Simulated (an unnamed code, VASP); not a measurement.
# Two plane-wave programs on TcSe2

```
Tc Se
1.0
     1.92842    1.11337    5.83034
    -1.92842    1.11337    5.83034
     0.00000   -2.22675    5.83034
Tc Se
1 2
Cartesian
  0.0000 0.0000 0.0000
  0.0000 0.0000 4.4077
  0.0000 0.0000 13.0833
```

The cell was built by a generator and needn't be a form met in nature.

Alike in both runs: task single point; functional PBEsol; k mesh 6 × 6 × 6; occupations gaussian, width 0.05 eV; collinear spin, ferromagnetic start; Hubbard terms Tc d U = 3 eV.

|  | VASP | unnamed code |
| --- | --- | --- |
| version | VASP 6.6.1 | unnamed code |
| potentials or method | VASP PAW PBE potentials, release 64 (Tc_pv, Se) | unnamed-code PAW earlier set |
| plane-wave cutoff (eV) | 520 | 500 |
| valence electrons in the cell | 25 | 47 |

```tsv
	VASP	unnamed code	unnamed code less VASP
gap on the k mesh at the Fermi level (eV)	none	0.06	-
pressure (GPa)	-6.2	-5.6	+0.54
largest component of the traceless stress (GPa)	3.19	2.85	-0.341
rms of the force components (eV/Å)	0.257	0.249	-0.0073
net moment per atom (μB)	1.00	1.00	+0.002
size of the moment on the site where the two differ most (μB)	2.94	2.62	-0.326
```

Site moments also hang on the region over which each program counts them. The programs project onto different local orbitals, so the same U acts differently. Atom by atom the forces differ by 0.007 eV/Å (rms over components). A gap of «none» marks a metal or a gap that the smearing closes. The two sets of potentials don't hold the same shells in valence.

Caveats: the PAW data sets were made with another functional, which shifts forces and pressure a little (VASP); the magnetic or orbital state may not be the lowest (unnamed code); the PAW data sets come from PBE, with cores solved anew for the run's functional, which leaves a small shift of forces and pressure (unnamed code). The state reached can hang on the start; a lower one may exist.

Run times:

- unnamed code: 9.4 s of wall time on 2 threads of an Intel Xeon Platinum 8259CL (Skylake/Cascade Lake), started by `dft run input.yaml --threads 2 --pin off --max-ram 5632MiB --backend cpu --events-out ev --progress --plain --runs-dir out`.

Each run was timed once on a host shared with other jobs, which can slow it. A run may also have computed things that aren't shown. The unnamed code was a development build. These times show the scale of the cost.
